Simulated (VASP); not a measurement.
Calculation: PBEsol GGA, VASP's PBE PAW potentials (set 64) (plane waves; VASP 6.6.1).

The input files of a VASP run:

### INCAR
```
SYSTEM = Ti3AlC
PREC = Accurate; ENCUT = 520; LREAL = F
LASPH = T; ICHARG = 11
EDIFF = 1E-7; NELM = 100; ALGO = Normal
LMAXMIX = 4
ISMEAR = 0; SIGMA = 0.05
GGA = PS
LWAVE = F; LCHARG = F; LORBIT = 11
```

**POSCAR**
```
Ti3AlC
1
    4.1412975672     0.0000000000     0.0000000000
    0.0000000000     4.1412975672     0.0000000000
    0.0000000000     0.0000000000     4.1412975672
Ti Al C
3 1 1
Direct
  0.5000000000   0.5000000000   0.0000000000
  0.0000000000   0.5000000000   0.5000000000
  0.5000000000   0.0000000000   0.5000000000
  0.0000000000   0.0000000000   0.0000000000
  0.5000000000   0.5000000000   0.5000000000
```

**KPOINTS**
```
k-points along high-symmetry lines
15
Line-mode
Reciprocal
  0.000000   0.000000   0.000000 ! GAMMA
  0.000000   0.500000   0.000000 ! X

  0.000000   0.500000   0.000000 ! X
  0.500000   0.500000   0.000000 ! M

  0.500000   0.500000   0.000000 ! M
  0.000000   0.000000   0.000000 ! GAMMA

  0.000000   0.000000   0.000000 ! GAMMA
  0.500000   0.500000   0.500000 ! R

  0.500000   0.500000   0.500000 ! R
  0.000000   0.500000   0.000000 ! X

  0.500000   0.500000   0.500000 ! R
  0.500000   0.500000   0.000000 ! M
```

POTCAR, in this order: Ti_sv Al C (PBE.64 set). Program: vasp_std. Read from the step before: CHGCAR.

What VASP printed:

### OSZICAR
```
       N       E                     dE             d eps       ncg     rms          rms(c)
DAV:   1     0.512436995782E+03    0.51244E+03   -0.22470E+04  4524   0.201E+03
DAV:   2     0.307530268015E+02   -0.48168E+03   -0.47807E+03  4504   0.584E+02
DAV:   3    -0.341780872714E+02   -0.64931E+02   -0.63689E+02  8536   0.171E+02
DAV:   4    -0.410534171120E+02   -0.68753E+01   -0.68435E+01  6845   0.493E+01
DAV:   5    -0.414079845030E+02   -0.35457E+00   -0.35223E+00  7266   0.104E+01
DAV:   6    -0.414182508252E+02   -0.10266E-01   -0.94081E-02  6651   0.170E+00
DAV:   7    -0.414202864572E+02   -0.20356E-02   -0.17448E-02  7278   0.286E-01
DAV:   8    -0.414209693714E+02   -0.68291E-03   -0.64500E-03  6650   0.624E-02
DAV:   9    -0.414212572826E+02   -0.28791E-03   -0.28151E-03  7101   0.152E-02
DAV:  10    -0.414213573332E+02   -0.10005E-03   -0.99099E-04  4493   0.104E-02
DAV:  11    -0.414213970848E+02   -0.39752E-04   -0.39590E-04  4509   0.395E-03
DAV:  12    -0.414214125373E+02   -0.15452E-04   -0.15421E-04  4046   0.326E-03
DAV:  13    -0.414214187846E+02   -0.62474E-05   -0.62435E-05  3990   0.144E-03
DAV:  14    -0.414214214544E+02   -0.26698E-05   -0.26677E-05  3733   0.117E-03
DAV:  15    -0.414214225801E+02   -0.11257E-05   -0.11261E-05  3512   0.619E-04
DAV:  16    -0.414214231062E+02   -0.52616E-06   -0.52615E-06  3391   0.484E-04
DAV:  17    -0.414214233225E+02   -0.21625E-06   -0.21667E-06  3419   0.285E-04
DAV:  18    -0.414214234161E+02   -0.93628E-07   -0.92796E-07  3257   0.204E-04
   1 F= -.41421423E+02 E0= -.41415871E+02  d E =-.111053E-01
```

OUTCAR:
```
 val. band max:        8.7376962117   @ k =   0.4643   0.5000   0.4643

 cond. band min:       8.7497464706   @ k =   0.5000   0.5000   0.0000



 k-point     1 :       0.0000    0.0000    0.0000
  band No.  band energies     occupation
      1     -48.0478      2.00000
      2     -47.9243      2.00000
      3     -47.9243      2.00000
      4     -24.6085      2.00000
      5     -24.6085      2.00000
      6     -24.6085      2.00000
      7     -24.3313      2.00000
      8     -24.3313      2.00000
      9     -24.3313      2.00000
     10     -24.1456      2.00000
     11     -24.1456      2.00000
     12     -24.1456      2.00000
     13      -3.2532      2.00000
     14       1.6244      2.00000
     15       6.7393      2.00000
     16       6.7393      2.00000
     17       6.7393      2.00000
     18       6.7780      2.00000
     19       6.7780      2.00000
     20       7.0570      2.00000
     21       7.0570      2.00000
     22       7.0570      2.00000
     23      10.0353      0.00000
     24      10.0353      0.00000
     25      10.0353      0.00000

 k-point     2 :       0.0000    0.0357    0.0000
  band No.  band energies     occupation
      1     -48.0474      2.00000
      2     -47.9247      2.00000
      3     -47.9243      2.00000
      4     -24.6077      2.00000
      5     -24.6077      2.00000
      6     -24.6073      2.00000
      7     -24.3315      2.00000
      8     -24.3315      2.00000
      9     -24.3314      2.00000
     10     -24.1471      2.00000
     11     -24.1462      2.00000
     12     -24.1462      2.00000
     13      -3.2441      2.00000
     14       1.6329      2.00000
     15       6.5928      2.00000
     16       6.7173      2.00000
     17       6.7173      2.00000
     18       6.7892      2.00000
     19       6.8832      2.00000
     20       7.0617      2.00000
     21       7.0704      2.00000
     22       7.0704      2.00000
     23      10.0250      0.00000
     24      10.0250      0.00000
...
```

The density is held fixed in this step, so its total energy and stress have no physical meaning.

The structure comes from a computed database's Ti3AlC entry (Pm-3m); how it stands against other phases isn't given here. It was relaxed first. The electron count is odd and the run is not spin-polarised, which forces a metal.
